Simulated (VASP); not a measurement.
# Adsorption of CH3OH on Si(100), buckled dimers, part 2 of 11

Does CH3OH stick to Si(100), buckled dimers, and does it stay whole? The molecule starts over a lower dimer atom site, upright.

VASP 6.6.1, plane waves and PAW; the level of theory is named at each step.

So far: Set-up; Surface relaxation.

## 2. Surface relaxation (continued)

Level of this step: PBE with D3(BJ); plane waves and PAW (Si, H) (VASP).

The steps of the relaxation:

```tsv
step	energy less that of the first step (eV)	largest force (eV/Å)
1	0.0000	1.3250
2	-0.4062	0.9863
3	-0.8167	0.6925
4	-0.8377	0.6628
5	-0.8401	0.6555
6	-0.9560	0.4168
7	-0.9885	0.4720
8	-1.0495	0.2750
9	-1.0596	0.3270
10	-1.0803	0.1316
11	-1.0857	0.1822
12	-1.0870	0.1235
13	-1.0938	0.0996
14	-1.0941	0.1130
15	-1.0987	0.0598
16	-1.0988	0.0698
17	-1.1007	0.0486
18	-1.1010	0.0634
19	-1.1022	0.0490
20	-1.1022	0.0516
21	-1.1026	0.0234
```

The atoms that moved most (Å):

```tsv
atom	dx	dy	dz	length
Si23	0.000	-0.228	-0.204	0.306
Si22	0.000	0.228	-0.204	0.306
Si21	0.000	-0.129	-0.183	0.224
Si24	0.000	0.129	-0.183	0.224
Si18	-0.114	0.092	0.013	0.147
Si19	-0.114	-0.092	0.013	0.147
Si20	0.114	-0.092	0.013	0.147
Si17	0.114	0.092	0.013	0.147
```

The relaxed structure:

```
Si H
1.0
     7.70746    0.00000    0.00000
     0.00000    7.70746    0.00000
     0.00000    0.00000   26.40122
Si H
24 8
Direct
  0.00000 0.00000 0.32206
  0.50000 0.00000 0.32206
  0.00000 0.50000 0.32206
  0.50000 0.50000 0.32206
  0.25000 0.00000 0.37367
  0.75000 0.00000 0.37367
  0.25000 0.50000 0.37367
  0.75000 0.50000 0.37367
  0.25000 0.24895 0.42225
  0.75000 0.25105 0.42225
  0.25000 0.74888 0.42756
  0.75000 0.75112 0.42756
  0.00000 0.25000 0.47181
  0.50000 0.25000 0.47181
  0.00000 0.75000 0.48083
  0.50000 0.75000 0.48083
  0.01477 0.01191 0.52899
  0.48523 0.01191 0.52899
  0.98523 0.48809 0.52899
  0.51477 0.48809 0.52899
  0.25000 0.08057 0.58452
  0.75000 0.12695 0.55722
  0.25000 0.37305 0.55722
  0.75000 0.41942 0.58452
  0.00000 0.14306 0.28408
  0.00000 0.85694 0.28408
  0.50000 0.14306 0.28408
  0.50000 0.85694 0.28408
  0.00000 0.64306 0.28408
  0.00000 0.35694 0.28408
  0.50000 0.64306 0.28408
  0.50000 0.35694 0.28408
```

Numbers from this step:

| Item | Value |
| --- | --- |
| electronic cycles | 184 |
| electrons | 104 |
| free energy (TOTEN) | -156.7599 eV |
| Fermi energy | -1.612 eV |
| metallic | no |
| dipole moment | 0, 0, 0.02634 e·Å |
| gap on the k-mesh | 0.2290 eV |
| least direct gap on the k-mesh | 0.4773 eV |

The run ended after 21 ionic steps, 1.103 eV below its first step, once the forces on the free atoms met EDIFFG = -0.03.

VASP counts the dipole in electrons times Å, so a positive number points the physical dipole along −c.

## 3. Vacuum level and density of states

A static run writes the electrostatic potential without exchange and correlation (LVHAR), which is flat in the vacuum and gives the level to count from. The dipole correction cancels the field that unlike faces would set up across the vacuum.

File INCAR:

```
SYSTEM = Si3H
PREC = Normal
ENCUT = 400
EDIFF = 1E-06
NELM = 120
ISMEAR = 0
SIGMA = 0.05
LREAL = Auto
ALGO = Fast
GGA = PE
IVDW = 12
NBANDS = 80
LORBIT = 11
LWAVE = .FALSE.
LCHARG = .TRUE.
IDIPOL = 3
LDIPOL = .TRUE.
DIPOL = 0.5 0.5 0.408
LVHAR = .TRUE.
LVACPOTAV = .TRUE.
LELF = .TRUE.
NEDOS = 1500
```

File POSCAR:

```
Si3H
1.0
    7.7074639149      0.0000000000      0.0000000000
    0.0000000000      7.7074639149      0.0000000000
    0.0000000000      0.0000000000     26.4012189265
Si H
24 8
Direct
    0.0000000000      0.0000000000      0.3220597500
    0.5000000000      0.0000000000      0.3220597500
    0.0000000000      0.5000000000      0.3220597500
    0.5000000000      0.5000000000      0.3220597500
    0.2500000000      0.0000000000      0.3736672200
    0.7500000000      0.0000000000      0.3736672200
    0.2500000000      0.5000000000      0.3736672200
    0.7500000000      0.5000000000      0.3736672200
    0.2500000000      0.2489491600      0.4222496237
    0.7500000000      0.2510508400      0.4222496237
    0.2500000000      0.7488838393      0.4275562625
    0.7500000000      0.7511161607      0.4275562625
    0.0000000000      0.2500000000      0.4718061960
    0.5000000000      0.2500000000      0.4718061960
    0.0000000000      0.7500000000      0.4808300252
    0.5000000000      0.7500000000      0.4808300252
    0.0147675366      0.0119098975      0.5289876899
    0.4852324634      0.0119098975      0.5289876899
    0.9852324634      0.4880901025      0.5289876899
    0.5147675366      0.4880901025      0.5289876899
    0.2500000000      0.0805750021      0.5845167205
    0.7500000000      0.1269515065      0.5572151790
    0.2500000000      0.3730484935      0.5572151790
    0.7500000000      0.4194249979      0.5845167205
    0.0000000000      0.1430561400      0.2840777900
    0.0000000000      0.8569438600      0.2840777900
    0.5000000000      0.1430561400      0.2840777900
    0.5000000000      0.8569438600      0.2840777900
    0.0000000000      0.6430561400      0.2840777900
    0.0000000000      0.3569438600      0.2840777900
    0.5000000000      0.6430561400      0.2840777900
    0.5000000000      0.3569438600      0.2840777900
```

File KPOINTS:

```
Automatic mesh
0
Gamma
3 3 1
0 0 0
```

PAW data sets: Si and H (PBE family, release 64).

The run is started by

```console
$ mpirun -np 8 vasp_std
```

What it wrote:

```text
[banner, memory and clock lines left out]
running    8 mpi-ranks, on    1 nodes
 distrk:  each k-point on    8 cores,    1 groups
 distr:  one band on    1 cores,    8 groups

 POSCAR found type information on POSCAR SiH
 POSCAR found :  2 types and      32 ions
|                                                                             |
|           W    W    AA    RRRRR   N    N  II  N    N   GGGG   !!!           |
|           W    W   A  A   R    R  NN   N  II  NN   N  G    G  !!!           |
|           W    W  A    A  R    R  N N  N  II  N N  N  G       !!!           |
|           W WW W  AAAAAA  RRRRR   N  N N  II  N  N N  G  GGG   !            |
|           WW  WW  A    A  R   R   N   NN  II  N   NN  G    G                |
|           W    W  A    A  R    R  N    N  II  N    N   GGGG   !!!           |
|                                                                             |
|     For optimal performance we recommend to set                             |
|       NCORE = 2 up to number-of-cores-per-socket                            |
|     NCORE specifies how many cores store one orbital (NPAR=cpu/NCORE).      |
|     This setting can greatly improve the performance of VASP for DFT.       |
|     The default, NCORE=1 might be grossly inefficient on modern             |
|     multi-core architectures or massively parallel machines. Do your        |
|     Unfortunately you need to use the default for GW and RPA                |
|     calculations (for HF NCORE is supported but not extensively tested      |
|     yet).                                                                   |
|                                                                             |

 LDA part: xc-table for (Slater+PW92), standard interpolation
 POSCAR, INCAR and KPOINTS ok, starting setup
 FFT: planning ... GRIDC
 FFT: planning ... GRID_SOFT
 FFT: planning ... GRID
 WAVECAR not read
 entering main loop
       N       E                     dE             d eps       ncg     rms          rms(c)
DAV:   1     0.456469027268E+03    0.45647E+03   -0.28295E+04   640   0.757E+02
DAV:   2    -0.999626701518E+02   -0.55643E+03   -0.53437E+03   888   0.164E+02
DAV:   3    -0.154104673726E+03   -0.54142E+02   -0.53332E+02   760   0.504E+01
DAV:   4    -0.155945409249E+03   -0.18407E+01   -0.18338E+01   920   0.111E+01
DAV:   5    -0.156016597043E+03   -0.71188E-01   -0.71153E-01   944   0.213E+00    0.191E+01
RMM:   6    -0.152052528160E+03    0.39641E+01   -0.28303E+00   728   0.310E+00    0.112E+01
RMM:   7    -0.150595538880E+03    0.14570E+01   -0.51097E+00   718   0.463E+00    0.155E+00
RMM:   8    -0.150553485482E+03    0.42053E-01   -0.45547E-01   798   0.192E+00    0.856E-01
RMM:   9    -0.150534214030E+03    0.19271E-01   -0.16078E-01   802   0.100E+00    0.338E-01
RMM:  10    -0.150535098167E+03   -0.88414E-03   -0.40909E-02   902   0.493E-01    0.277E-01
RMM:  11    -0.150533749510E+03    0.13487E-02   -0.73046E-03   809   0.229E-01    0.121E-01
RMM:  12    -0.150533500820E+03    0.24869E-03   -0.49393E-03   822   0.163E-01    0.635E-02
RMM:  13    -0.150535165668E+03   -0.16648E-02   -0.13668E-03   836   0.961E-02    0.365E-02
RMM:  14    -0.150536539874E+03   -0.13742E-02   -0.65465E-04   818   0.587E-02    0.207E-02
RMM:  15    -0.150537519804E+03   -0.97993E-03   -0.26689E-04   860   0.370E-02    0.133E-02
RMM:  16    -0.150537983352E+03   -0.46355E-03   -0.74972E-05   807   0.205E-02    0.829E-03
RMM:  17    -0.150538309803E+03   -0.32645E-03   -0.31132E-05   788   0.135E-02    0.469E-03
RMM:  18    -0.150538491281E+03   -0.18148E-03   -0.16992E-05   744   0.868E-03    0.324E-03
RMM:  19    -0.150538630610E+03   -0.13933E-03   -0.12425E-05   747   0.657E-03    0.121E-03
RMM:  20    -0.150538662499E+03   -0.31889E-04   -0.33600E-06   660   0.379E-03    0.105E-03
RMM:  21    -0.150538689179E+03   -0.26680E-04   -0.17177E-06   635   0.249E-03    0.628E-04
RMM:  22    -0.150538703082E+03   -0.13903E-04   -0.76628E-07   579   0.166E-03    0.416E-04
RMM:  23    -0.150538711363E+03   -0.82805E-05   -0.49712E-07   538   0.118E-03    0.337E-04
RMM:  24    -0.150538713936E+03   -0.25728E-05   -0.14009E-07   376   0.820E-04    0.166E-04
RMM:  25    -0.150538714682E+03   -0.74678E-06   -0.38200E-08   290   0.671E-04
|                                                                             |
|           W    W    AA    RRRRR   N    N  II  N    N   GGGG   !!!           |
|           W    W   A  A   R    R  NN   N  II  NN   N  G    G  !!!           |
|           W    W  A    A  R    R  N N  N  II  N N  N  G       !!!           |
|           W WW W  AAAAAA  RRRRR   N  N N  II  N  N N  G  GGG   !            |
|           WW  WW  A    A  R   R   N   NN  II  N   NN  G    G                |
|           W    W  A    A  R    R  N    N  II  N    N   GGGG   !!!           |
|                                                                             |
|     Did not find any points to average over, which means that no vacuum     |
|     field-free region was found. Please increase the size of  your cell     |
|     in the dimension of the dipole correction to obtain accurate            |
|     workfunction values.                                                    |
|                                                                             |

   1 F= -.15675986E+03 E0= -.15675983E+03  d E =-.650776E-04
```

Run time: 1.8 min. Hardware: 8 MPI ranks of AMD EPYC 7R43, shared host; peak memory 1.7 GiB.

From OUTCAR (step 3):

```text
 Found      4 irreducible k-points:

   NELECT =     104.0000    total number of electrons

 dipolmoment           0.000000      0.000000      0.025711 electrons x Angstroem

 E-fermi :  -1.6126

 k-point     1 :       0.0000    0.0000    0.0000
  band No.  band energies     occupation
    ...
     48      -2.3747      2.00000
     49      -2.2758      2.00000
     50      -2.2374      2.00000
     51      -2.0025      2.00000
     52      -1.9823      2.00000
     53      -1.5051      0.00236
     54      -0.6599      0.00000
     55      -0.5855      0.00000
     56      -0.4961      0.00000
     57      -0.2736      0.00000
    ...

 k-point     2 :       0.3333    0.0000    0.0000
  band No.  band energies     occupation
    ...
     48      -2.7111      2.00000
     49      -2.3619      2.00000
     50      -2.2897      2.00000
     51      -2.1648      2.00000
     52      -1.8200      2.00000
     53      -0.8806      0.00000
     54      -0.7338      0.00000
     55      -0.0834      0.00000
     56       0.1095      0.00000
     57       0.3217      0.00000
    ...

 Edisp (eV)   -6.22115

  Total      -4.08355     5.69122    -4.90644     0.00000     0.00000     0.00000
  in kB      -4.17159     5.81392    -5.01222     0.00000     0.00000     0.00000
  external pressure =       -1.12 kB  Pullay stress =        0.00 kB

 POSITION                                       TOTAL-FORCE (eV/Angst)
 -----------------------------------------------------------------------------------
      0.00000      0.00000      8.50277         0.002983     -0.157221     -0.302337
      3.85373      0.00000      8.50277        -0.002983     -0.157221     -0.302337
      0.00000      3.85373      8.50277        -0.002983      0.157221     -0.302337
      3.85373      3.85373      8.50277         0.002983      0.157221     -0.302337
      1.92687      0.00000      9.86527         0.000000     -0.444173     -0.326189
      5.78060      0.00000      9.86527         0.000000     -0.298205     -0.308227
      1.92687      3.85373      9.86527         0.000000      0.298205     -0.308227
      5.78060      3.85373      9.86527        -0.000000      0.444173     -0.326189
      1.92687      1.91877     11.14790         0.000000     -0.023670     -0.001817
      5.78060      1.93497     11.14790        -0.000000      0.023670     -0.001817
      1.92687      5.77200     11.28801        -0.000000      0.000679     -0.017699
      5.78060      5.78920     11.28801         0.000000     -0.000679     -0.017699
      0.00000      1.92687     12.45626         0.000000      0.000000     -0.001142
      3.85373      1.92687     12.45626         0.000000      0.000000     -0.001142
      0.00000      5.78060     12.69450         0.000000      0.000000      0.013107
      3.85373      5.78060     12.69450         0.000000      0.000000      0.013107
      0.11382      0.09180     13.96592         0.004878      0.002757     -0.017133
      3.73991      0.09180     13.96592        -0.004878      0.002757     -0.017133
      7.59364      3.76194     13.96592        -0.004878     -0.002757     -0.017133
      3.96755      3.76194     13.96592         0.004878     -0.002757     -0.017133
      1.92687      0.62103     15.43195         0.000000      0.007002      0.004841
      5.78060      0.97847     14.71116         0.000000     -0.016213     -0.002294
      1.92687      2.87526     14.71116         0.000000      0.016213     -0.002294
      5.78060      3.23270     15.43195        -0.000000     -0.007002      0.004841
      0.00000      1.10260      7.50000         0.005125      0.112086      0.336453
      0.00000      6.60486      7.50000        -0.011533     -0.092273      0.302727
      3.85373      1.10260      7.50000        -0.005125      0.112086      0.336453
      3.85373      6.60486      7.50000         0.011533     -0.092273      0.302727
      0.00000      4.95633      7.50000         0.011533      0.092273      0.302727
      0.00000      2.75113      7.50000        -0.005125     -0.112086      0.336453
      3.85373      4.95633      7.50000        -0.011533      0.092273      0.302727
      3.85373      2.75113      7.50000         0.005125     -0.112086      0.336453
 -----------------------------------------------------------------------------------
    total drift:                                0.000000      0.000000      0.009198

  FREE ENERGIE OF THE ION-ELECTRON SYSTEM (eV)
  ---------------------------------------------------
  free  energy   TOTEN  =      -156.7598626127 eV

  energy  without entropy=     -156.7597975351  energy(sigma->0) =     -156.75983007

 vacuum level on the upper side and lower side of the slab         3.401         3.323

[... 9 parts as in an earlier step ...]

[... 4 further parts left out ...]
```

This step gave:

* electronic cycles: 25
* Fermi energy: -1.613 eV
* dipole moment: 0, 0, 0.02571 e·Å
* vacuum levels: 3.401, 3.323 eV
* ionisation potentials of the upper and lower face: 5.135, 5.057 eV
* electron affinities of the upper and lower face: 4.906, 4.828 eV
* least direct gap on the k-mesh: 0.4772 eV

The density of states has structure finer than the step of the table below, so its rows give means over 0.5 eV, whole bins alone (the curve runs from -12.0 to 5.47 eV). Peaks (eV: height): total -2.24: 29.7, 3.34: 28.3, 3.63: 30.9, 4.41: 29.2; Si s -10.32: 6.07, -9.31: 8.83, -8.71: 6.51, -8.60: 7.97; Si p -2.24: 8.86, -1.89: 7.72, -1.71: 9.02, -1.00: 8.15; H s -4.80: 1.98, -4.14: 1.68, -3.91: 2.00, -2.24: 2.35.

Means over bins of 0.060 eV. The density of states by energy, zero at the valence-band top; means over each step; values in states/eV/cell:

```tsv
energy (eV)	total	Si s	Si p	H s
-11.5	1.63	0.677	0.0207	0.00320
-11.0	2.37	0.980	0.0439	0.00444
-10.5	6.18	2.52	0.169	0.0544
-10.0	3.28	1.36	0.0840	0.0486
-9.5	10.8	4.48	0.393	0.151
-9.0	4.35	1.77	0.165	0.147
-8.5	13.1	5.19	0.619	0.541
-8.0	6.90	2.70	0.362	0.365
-7.5	4.59	1.78	0.352	0.125
-7.0	5.10	1.73	0.467	0.290
-6.5	6.73	2.17	0.768	0.333
-6.0	9.98	2.80	1.47	0.300
-5.5	6.95	1.85	1.06	0.298
-5.0	5.48	1.00	0.895	0.564
-4.5	7.13	1.32	1.27	0.581
-4.0	7.93	0.522	1.70	1.14
-3.5	13.4	0.944	3.67	0.453
-3.0	14.5	0.640	4.35	0.492
-2.5	16.4	0.508	5.20	0.904
-2.0	18.8	0.507	6.25	0.892
-1.5	17.7	0.311	6.15	0.888
-1.0	11.0	0.156	4.08	0.306
-0.5	8.37	0.272	2.87	0.189
0.0	5.29	0.333	1.65	0.0233
0.5	1.05	0.105	0.208	0.00131
1.0	7.05	0.412	1.74	0.0356
1.5	2.80	0.253	0.399	0.00993
2.0	11.4	1.29	1.51	0.180
2.5	13.9	1.38	2.05	0.170
3.0	17.0	1.63	2.70	0.170
3.5	21.1	1.41	3.61	0.249
4.0	17.9	0.919	3.23	0.159
4.5	18.8	1.25	3.32	0.162
5.0	0.323	0.0289	0.0604	0.00157
```

The planar average of the electrostatic potential oscillates, so the rows of the table below give means over windows of 1.41 Å about each position, cut where the curve ends. Its maxima inside the range that stand out by 2 % of the span (Å: eV): 9.1: -3.14, 10.6: -3.36, 11.9: -3.52, 13.3: -3.31. Its minima: 8.6: -7.16, 9.9: -7.74, 11.2: -7.68, 12.5: -7.40, 14.0: -9.12.

Zero at the Fermi level. The planar average of the electrostatic potential by height; means over each step:

height (Å), planar average of the electrostatic potential (eV) and a bar from the least value:
```
     0.70       4.94 ##############################
     2.11       4.94 ##############################
     3.52       4.94 ##############################
     4.93       4.93 ##############################
     6.34       4.62 #############################
     7.75      -0.93 ##############
     9.16      -5.52 #
    10.57      -5.74 #
    11.98      -5.67 #
    13.39      -5.94 
    14.80      -5.95 
    16.21       2.10 ######################
    17.62       4.91 ##############################
    19.03       5.01 ##############################
    20.44       5.01 ##############################
    21.85       5.01 ##############################
    23.26       5.01 ##############################
    24.67       4.94 ##############################
    26.08       4.94 ##############################
```

Density of states in the PAW spheres, an atom over height of the layer and energy from the Fermi level.

Values in states/eV, 22 rows by 10 columns, each cell a mean:
```
0.000 0.000 0.003 0.006 0.002 0.011 0.002 0.011 0.065 0.017
0.001 0.008 0.014 0.040 0.011 0.083 0.007 0.053 0.100 0.216
0.008 0.070 0.059 0.158 0.064 0.194 0.052 0.124 0.220 0.438
0.027 0.085 0.142 0.124 0.077 0.080 0.066 0.129 0.132 0.173
0.049 0.129 0.173 0.223 0.237 0.173 0.255 0.202 0.239 0.260
0.102 0.254 0.225 0.251 0.220 0.235 0.266 0.292 0.256 0.234
0.114 0.365 0.332 0.204 0.259 0.267 0.262 0.289 0.189 0.255
0.149 0.343 0.341 0.306 0.363 0.250 0.267 0.237 0.172 0.211
0.084 0.250 0.262 0.222 0.283 0.190 0.254 0.175 0.180 0.122
0.066 0.201 0.263 0.248 0.233 0.193 0.213 0.196 0.185 0.144
0.055 0.160 0.194 0.233 0.194 0.247 0.210 0.192 0.171 0.133
0.110 0.231 0.145 0.147 0.125 0.160 0.171 0.156 0.116 0.087
0.123 0.192 0.076 0.038 0.030 0.062 0.058 0.063 0.062 0.062
0.078 0.093 0.049 0.075 0.086 0.100 0.109 0.145 0.183 0.162
0.083 0.088 0.043 0.133 0.052 0.128 0.054 0.094 0.117 0.097
0.044 0.063 0.121 0.108 0.164 0.081 0.113 0.155 0.138 0.122
0.027 0.067 0.178 0.156 0.209 0.093 0.133 0.108 0.162 0.155
0.042 0.131 0.220 0.213 0.144 0.254 0.152 0.193 0.134 0.107
0.051 0.152 0.198 0.143 0.153 0.165 0.163 0.074 0.061 0.080
0.039 0.091 0.110 0.051 0.053 0.095 0.184 0.067 0.103 0.154
0.017 0.060 0.091 0.053 0.090 0.043 0.057 0.074 0.049 0.053
0.040 0.209 0.047 0.083 0.149 0.193 0.105 0.108 0.194 0.166
```
Columns: height of the layer (Å) from 7.5 to 15.4 (not evenly spaced); rows upwards: energy from the Fermi level (eV) from -7.9 to 0.5.

Force (size) by element, in eV/Å:

```tsv
element	atoms	mean	spread (r.m.s.)	least	largest
Si	24	0.148	0.195	0.001	0.551
H	8	0.336	0.019	0.317	0.355
```

The atoms with the largest values:

```tsv
atom	x, y, z (Å)	force (eV/Å)
Si8	5.78, 3.85, 9.87	0.000, 0.444, -0.326
Si5	1.93, 0.00, 9.87	0.000, -0.444, -0.326
Si7	1.93, 3.85, 9.87	0.000, 0.298, -0.308
Si6	5.78, 0.00, 9.87	0.000, -0.298, -0.308
H25	0.00, 1.10, 7.50	0.005, 0.112, 0.336
H27	3.85, 1.10, 7.50	-0.005, 0.112, 0.336
H32	3.85, 2.75, 7.50	0.005, -0.112, 0.336
H30	0.00, 2.75, 7.50	-0.005, -0.112, 0.336
```

Valence density in the cb plane at fractional x = 0.000, with atoms of Si and H within 0.2 Å of it. It is the smooth field of the valence electrons, not physical close to the nuclei.

Ten steps, logarithmic in the rise over the least value, from '0' (-0.1 e/Å³) to '9' (1.5 e/Å³), each cell a mean:
```
33333333333333334445677557665444445677666654
33333333333333334446898766654444456677776654
33333333333333334456998765554445566777766544
33333333333333334446887655444445666777765444
33333333333333334445666544444455675367654444
33333333333333334445666544444455675367654444
33333333333333334446887655444445666777765444
33333333333333334457998766554445566777766544
33333333333333334446888766654444456677776654
33333333333333334445677557665444445677666654
33333333333333334445677347765444445677346765
33333333333333334446788766655444456677667665
33333333333333334456898766554445566777776655
33333333333333334456998765544455667777766554
33333333333333334445776554444456765677655544
33333333333333333445665544444456760477655444
33333333333333334445776554444456765677655544
33333333333333334456998765544455667777766554
33333333333333334456898766554445566777776655
33333333333333334446788766655444456677667665
33333333333333334445676247765444445676336765
```
Columns run along c (16.0 Å, from fractional 0.00 to 0.61 of the cell), rows up along b (7.7 Å). Atoms in or near the plane, at fractional coordinates: Si at (0.32, 0.00), Si at (0.32, 0.50), Si at (0.47, 0.25), Si at (0.48, 0.75), Si at (0.53, 0.01), Si at (0.53, 0.49), H at (0.28, 0.14), H at (0.28, 0.86), H at (0.28, 0.64), H at (0.28, 0.36).

[end of part 2 of 11]

[Lines on the potential files, build, host, timing and source positions are cut from VASP's logs without a mark.]

[Logs are printed without paths, hosts, clocks, repeated set-up lines and the standing remarks that a program may print on its own settings, such as how far it seeks lower states.]

[Hosts, paths, dates, database ids (printed as entryN), source tags and the programs' standing remarks are cut or masked in the printed files.]

[Runs that stopped without an error message from VASP are left out.]

[In band tables of VASP the shares of atoms and orbitals are scaled to a sum of 1 inside the atoms' spheres.]
